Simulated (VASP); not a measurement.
```yaml
crystal:
  lattice:
    - [0.00000, 2.32365, 2.32365]
    - [2.32365, 0.00000, 2.32365]
    - [2.32365, 2.32365, 0.00000]
  atoms:
    - { symbol: Hf, position: [0.97848, 0.02152, 0.97848] }
    - { symbol: C, position: [0.50000, 0.50000, 0.50000] }
```

Method: PBE GGA, VASP's PBE PAW potentials (set 64) (plane waves; VASP). Numerical set-up: 600 eV cut-off, 12×12×12 Γ-centred mesh, first-order Methfessel-Paxton smearing of 0.10 eV, potentials Hf_pv C.

Task: Give the force on each atom (eV/Å).

Result: 
```json
[
 {"atom": "Hf1", "Fx": "0.000", "Fy": "0.740", "Fz": "0.000"},
 {"atom": "C2", "Fx": "0.000", "Fy": "-0.740", "Fz": "0.000"}
]
```

Task: Give the stress tensor in GPa (positive for a compressed cell).

Result: 
```
-0.20   0.00   0.00
 0.00   2.79   0.00
 0.00   0.00  -0.20
```
The pressure is its mean diagonal, 0.79 GPa.

The compound is HfC in the rock salt structure. This cell was strained or had an atom moved on purpose.
